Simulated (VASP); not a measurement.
# NbAl2 (NbAl2 in the AlB2 type) (P6/mmm) in VASP: vibrations by perturbation theory with PBEsol

Aim: the vibrations by perturbation theory of NbAl2 (NbAl2 in the AlB2 type) with PBEsol.

All numbers are computed with VASP 6.6.1; they aren't measurements. Logs are shortened: lines on timing, memory, paths and dates and some standing lists are left out, and cuts for length are marked.

## 1. The cell of the first run

Symmetry: P6/mmm, No. 191, hexagonal system. Conventional cell: a = 4.450 Å, b = 4.450 Å, c = 2.801 Å, α = 90.00°, β = 90.00°, γ = 120.00°. Nb (site symmetry 6/mmm) has 2 Nb at 2.80 Å and 12 Al at 2.93 Å within 3.7 Å. Within 3.4 Å of Al (site symmetry -6m2) lie 5 Al at 2.57 to 2.80 Å and 6 Nb at 2.93 Å.

## 2. Vibrations by perturbation theory, PBEsol

Contents of INCAR:

```
ALGO = Fast
EDIFF = 1E-8
ENCUT = 520
GGA = PS
IBRION = 8
ISIF = 2
ISMEAR = 1
LASPH = T
LCHARG = F
LREAL = F
LWAVE = F
NBANDS = 16
NELM = 80
NSW = 1
PREC = Accurate
SIGMA = 0.2
```

Contents of KPOINTS:

```
k-points
0
Gamma
  6 6 8
```

Contents of POSCAR:

```
NbAl2
1.0
    4.4498571234      0.0000033519      0.0000000000
   -2.2249314646      3.8536876361      0.0000000000
    0.0000000000      0.0000000000      2.8011630621
Nb Al
1 2
Direct
    0.0000000000      0.0000000000      0.0000000000
    0.3333333333      0.6666666667      0.5000000000
    0.6666666667      0.3333333333      0.5000000000
```

Potentials or basis: VASP PAW PBE potentials, release 64 (Nb_sv, Al).

Launch:

```console
$ cat potpaw_PBE.64/Nb_sv/POTCAR potpaw_PBE.64/Al/POTCAR > POTCAR
$ mpirun -np 1 vasp_std > vasp.out
```

OUTCAR:

```text
EDIFF = 1E-8
   ENCUT = 520
   GGA = PS
   IBRION = 8
   ISIF = 2
   ISMEAR = 1
   LASPH = T
   LREAL = F
   NELM = 80
   NSW = 1
   PREC = Accurate

 ion  position               nearest neighbor table
   1  0.000  0.000  0.000-   2 2.93   3 2.93   2 2.93   3 2.93   3 2.93   3 2.93   2 2.93   2 2.93
                             3 2.93   3 2.93   2 2.93   2 2.93
   2  0.333  0.667  0.500-   3 2.57   3 2.57   3 2.57   1 2.93   1 2.93   1 2.93   1 2.93   1 2.93
                             1 2.93
   3  0.667  0.333  0.500-   2 2.57   2 2.57   2 2.57   1 2.93   1 2.93   1 2.93   1 2.93   1 2.93
                             1 2.93

  LATTYP: Found a hexagonal cell.
 ALAT       =     4.4498571234
 C/A-ratio  =     0.6294950567

  Lattice vectors:

 A1 = (   4.4498571234,   0.0000033519,   0.0000000000)
 A2 = (  -2.2249314646,   3.8536876361,   0.0000000000)
 A3 = (   0.0000000000,   0.0000000000,   2.8011630621)

Analysis of symmetry for initial positions (statically):
=====================================================================
 Subroutine PRICEL returns:
 Original cell was already a primitive cell.

 Routine SETGRP: Setting up the symmetry group for a
 hexagonal supercell.

 Subroutine GETGRP returns: Found 24 space group operations
 (whereof 24 operations were pure point group operations)
 out of a pool of 24 trial point group operations.

The static configuration has the point symmetry D_6h.

Analysis of symmetry for dynamics (positions and initial velocities):
=====================================================================
 Subroutine PRICEL returns:
 Original cell was already a primitive cell.

 Routine SETGRP: Setting up the symmetry group for a
 hexagonal supercell.

 Subroutine GETGRP returns: Found 24 space group operations
 (whereof 24 operations were pure point group operations)
 out of a pool of 24 trial point group operations.

The dynamic configuration has the point symmetry D_6h.

 Subroutine INISYM returns: Found 24 space group operations
 (whereof 24 operations are pure point group operations),
 and found     1 'primitive' translations

----------------------------------------------------------------------------------------

                                     Primitive cell

  volume of cell :      48.0354

  direct lattice vectors                    reciprocal lattice vectors
     4.449857123  0.000003352  0.000000000     0.224726219  0.129745969  0.000000000
    -2.224931465  3.853687636  0.000000000    -0.000000195  0.259491599  0.000000000
     0.000000000  0.000000000  2.801163062     0.000000000  0.000000000  0.356994569

  length of vectors
     4.449857123  4.449857123  2.801163062     0.259491599  0.259491599  0.356994569

  position of ions in fractional coordinates (direct lattice)
     0.000000000  0.000000000  0.000000000
     0.333333333  0.666666667  0.500000000
     0.666666667  0.333333333  0.500000000

  ion indices of the primitive-cell ions
   primitive index   ion index
                 1           1
                 2           2
                 3           3

----------------------------------------------------------------------------------------

 KPOINTS: k-points

Automatic generation of k-mesh.
 Grid dimensions read from file:
 generate k-points for:    6    6    8

 Generating k-lattice:

  Cartesian coordinates                     Fractional coordinates (reciprocal lattice)
     0.037454370  0.021624328  0.000000000     0.166666667 -0.000000000  0.000000000
    -0.000000033  0.043248600  0.000000000    -0.000000000  0.166666667  0.000000000
     0.000000000  0.000000000  0.044624321     0.000000000  0.000000000  0.125000000

  Length of vectors
     0.043248600  0.043248600  0.044624321

  Shift w.r.t. Gamma in fractional coordinates (k-lattice)
     0.000000000  0.000000000  0.000000000

 Subroutine IBZKPT returns following result:
 ===========================================

 Found     35 irreducible k-points:

 Following reciprocal coordinates:
            Coordinates               Weight
  0.000000  0.000000  0.000000      1.000000
  0.166667  0.000000  0.000000      6.000000
  0.333333  0.000000  0.000000      6.000000
  0.500000  0.000000  0.000000      3.000000
  0.166667  0.166667  0.000000      6.000000
  0.333333  0.166667  0.000000     12.000000
[... 16 lines left out ...]
  0.166667  0.000000  0.375000     12.000000
  0.333333  0.000000  0.375000     12.000000
 [... further k-points ...]
[... 23 lines left out ...]
   NFREE  =      0    steps in history (QN), initial steepest desc. (CG)
   ISIF   =      2    stress and relaxation
   ISYM   =      2    0-nonsym 1-usesym 2-fastsym
   POTIM  = 0.5000    time-step for ionic-motion
   TEBEG  =    0.0;   TEEND  =   0.0 temperature during run
   PSTRESS=    0.0 pullay stress
   NELECT =      19.0000    total number of electrons
   NUPDOWN=      -1.0000    fix difference up-down
   EMIN   =  10.00;   EMAX   =-10.00  energy-range for DOS
   EFERMI =   0.00;   METHOD = LEGACY
   ISMEAR =     1;   SIGMA  =   0.20  broadening in eV -4-tet -1-fermi 0-gaus
   EFERMI_NEDOS =   21; number of points for ismear=-14 and -15
   IALGO  =     68    algorithm
   IMIX   =      4    mixing-type and parameters
     AMIX     =   0.40;   BMIX     =  1.00
     AMIX_MAG =   1.60;   BMIX_MAG =  1.00
  volume/ion in A,a.u.               =      16.01       108.05
  Fermi-wavevector in a.u.,A,eV,Ry     =   1.201727  2.270934 19.648808  1.444147
  Thomas-Fermi vector in A             =   2.337527
   LORBIT       =      0    0 simple, 1 ext, 2 COOP (PROOUT), +10 PAW based schemes
   GGA     = PS    functional components
   LHFCALC =     F    Hartree Fock is set to
   AEXX    =    0.0000 exact exchange contribution
   IVDW    =     0    specifies the selected vdW correction
   LEPSILON=     F    determine dielectric tensor
   LRPA    =     F    only Hartree local field effects (RPA)
 non-spin polarized calculation
 RMM-DIIS sequential band-by-band and
 Methfessel and Paxton  Order N= 1 SIGMA  =   0.20
  energy-cutoff  :      520.00
  volume of cell :       48.04
 maximum number of plane-waves:      1337
 NGX is ok and might be reduce to    36
   NGX = 17   NGY = 17   NGZ = 11

--------------------------------------- Ionic step        1  -------------------------------------------

 number of electron      19.0000001 magnetization

 Free energy of the ion-electron system (eV)
  ---------------------------------------------------
  ext. energy  EPLUGINS =         0.00000000
  ---------------------------------------------------
  free energy    TOTEN  =       -19.80254010 eV

  energy without entropy =      -19.80883077  energy(sigma->0) =      -19.80463699

 E-fermi :   9.6303     XC(G=0): -11.3571

 val. band max:        9.5763561182   @ k =   0.3333   0.0000   0.1250
 cond. band min:       9.6570281595   @ k =   0.3333   0.0000   0.3750
 fundamental gap:      0.0806720413
 Fermi energy:         9.6302645739

 k-point     1 :       0.0000    0.0000    0.0000
  band No.  band energies     occupation
      1     -44.8175      2.00000
      2     -20.9748      2.00000
      3     -20.9748      2.00000
      4     -20.3146      2.00000
      5      -0.3984      2.00000
      6       6.0377      2.00000
[... 433 lines left out ...]
      3     -20.8677      2.00000
      4     -20.8584      2.00000
      5       3.0788      2.00000
      6       5.5181      2.00000
[... 8 lines left out ...]
     15      14.3763      0.00000
     16      14.9372      0.00000

 [... further k-points ...]
[... 5 lines left out ...]
  --------------------------------------------------------------------------------------
  -------------------------------------------------------------------------------------
  Total       -0.0373980     -0.0373980     -0.0218111      0.0000000      0.0000000      0.0000000
  in kB       -1.2473788     -1.2473788     -0.7274911      0.0000000      0.0000000      0.0000000
  external PRESSURE =      -1.0740829 kB  Pullay stress =       0.0000000 kB

 VOLUME and BASIS-vectors are now :
 -----------------------------------------------------------------------------
  energy-cutoff  :      520.00
  volume of cell :       48.04
      direct lattice vectors                 reciprocal lattice vectors
     4.449857123  0.000003352  0.000000000     0.224726219  0.129745969  0.000000000
    -2.224931465  3.853687636  0.000000000    -0.000000195  0.259491599  0.000000000
     0.000000000  0.000000000  2.801163062     0.000000000  0.000000000  0.356994569

 POSITION                                       TOTAL-FORCE (eV/Angst)
 -----------------------------------------------------------------------------------
      0.00000      0.00000      0.00000         0.000000      0.000000      0.000000
     -0.00000      2.56913      1.40058        -0.000000     -0.000000     -0.000000
      2.22493      1.28456      1.40058         0.000000      0.000000      0.000000
 -----------------------------------------------------------------------------------
    total drift:                               -0.000000     -0.000000      0.000000

  FREE ENERGIE OF THE ION-ELECTRON SYSTEM (eV)
  ---------------------------------------------------
  free  energy   TOTEN  =       -19.8025400999 eV

  energy  without entropy=      -19.8088307669  energy(sigma->0) =      -19.80463699

[... ionic steps 2 to 3 ...]

--------------------------------------- Ionic step        4  -------------------------------------------

------------------------ aborting loop because EDIFF is reached ----------------------------------------
[... 11 lines left out ...]
[... ionic steps 8 to 8 ...]

--------------------------------------- Ionic step        9  -------------------------------------------

 Free energy of the ion-electron system (eV)
  ---------------------------------------------------
  ---------------------------------------------------
  free energy    TOTEN  =        -0.00363560 eV

  energy without entropy =       -0.00363560

------------------------ aborting loop because EDIFF is reached ----------------------------------------

 INTERNAL STRAIN TENSOR  FOR ION    2  DIRECTION 3   (eV/Angst):
 -----------------------------------------------------------------------------
     0.01137 -0.00000 -0.00000
    -0.00000  0.01137  0.00000
    -0.00000 -0.00000 -0.02313

 INTERNAL STRAIN TENSOR FOR ION    3 for displacements in x,y,z  (eV/Angst):
          X           Y           Z          XY          YZ          ZX
  --------------------------------------------------------------------------------
  x    -0.00001     0.00001    -0.00000     3.19772     0.00000     0.00000
  y     3.19772    -3.19772     0.00000     0.00001     0.00000     0.00000
  z     0.00000     0.00000     0.00000    -0.00000    -0.00000     0.00000

 SECOND DERIVATIVES (NOT SYMMETRIZED)
 ------------------------------------
               1X          1Y          1Z          2X          2Y          2Z          3X          3Y          3Z
  1X    -6.622014    0.000000    0.000000    3.311007   -0.000000    0.000000    3.311007   -0.000000    0.000000
  1Y     0.000000   -6.622014    0.000000   -0.000000    3.311007    0.000000   -0.000000    3.311007    0.000000
  1Z    -0.000000    0.000000   -4.804383    0.000000    0.000000    2.402191   -0.000000    0.000000    2.402191
  2X     3.300072   -0.000000    0.000000   -9.164838    0.000000    0.000000    5.864766   -0.000000    0.000000
  2Y    -0.000000    3.300072    0.000000    0.000000   -9.164838    0.000000   -0.000000    5.864766    0.000000
  2Z     0.000000   -0.000000    2.381053   -0.000000    0.000000   -1.726739    0.000000   -0.000000   -0.654314
  3X     3.300072   -0.000000    0.000000    5.864766   -0.000000    0.000000   -9.164838    0.000000    0.000000
  3Y    -0.000000    3.300072    0.000000   -0.000000    5.864766    0.000000    0.000000   -9.164838    0.000000
  3Z     0.000000   -0.000000    2.381053    0.000000   -0.000000   -0.654314   -0.000000    0.000000   -1.726739

 Eigenvectors and eigenvalues of the dynamical matrix
 ----------------------------------------------------

   1 f  =   11.667975 THz    73.312047 2PiTHz  389.201741 cm-1    48.254844 meV
             X         Y         Z           dx          dy          dz
      0.000000  0.000000  0.000000    -0.000000   -0.000000   -0.000000
     -0.000002  2.569126  1.400582    -0.579921    0.404588   -0.000000
      2.224928  1.284565  1.400582     0.579921   -0.404588    0.000000
[... 43 lines left out ...]
   9 f/i=    0.012475 THz     0.078383 2PiTHz    0.416125 cm-1     0.051593 meV
             X         Y         Z           dx          dy          dz
      0.000000  0.000000  0.000000    -0.000000   -0.000000    0.794062
     -0.000002  2.569126  1.400582    -0.000000   -0.000000    0.429806
      2.224928  1.284565  1.400582    -0.000000   -0.000000    0.429806

--------------------------------------------------------------------------------------------------------

 ELASTIC MODULI CONTR FROM IONIC RELAXATION (kBar)
 Direction    XX          YY          ZZ          XY          YZ          ZX
 --------------------------------------------------------------------------------
 XX         -45.3851     45.3851     -0.0000      0.0000      0.0000     -0.0000
 YY          45.3851    -45.3851      0.0000      0.0000     -0.0000      0.0000
 ZZ          -0.0000      0.0000     -0.0000      0.0000     -0.0000      0.0000
 XY           0.0000      0.0000      0.0000    -45.3851      0.0000     -0.0000
 YZ           0.0000     -0.0000     -0.0000      0.0000     -0.0000      0.0000
 ZX          -0.0000      0.0000      0.0000     -0.0000      0.0000     -0.0000
 --------------------------------------------------------------------------------
```

It took 14 min on 1 thread of AMD EPYC 7R43 (Zen 3), shared host; peak memory 0.32 GiB.

What came out:

```yaml
Highest_phonon_frequency_at_Γ_LO-TO_splitting_left_out: 389 cm⁻¹
```

Phonon frequencies in cm⁻¹ (negative: imaginary):
```
              q point                    frequencies
(0.000, 0.000, 0.000)  0 0 0 104 195 229 229 389 389
```

Caveat: the PAW data sets were made with another functional, which shifts forces and pressure a little.
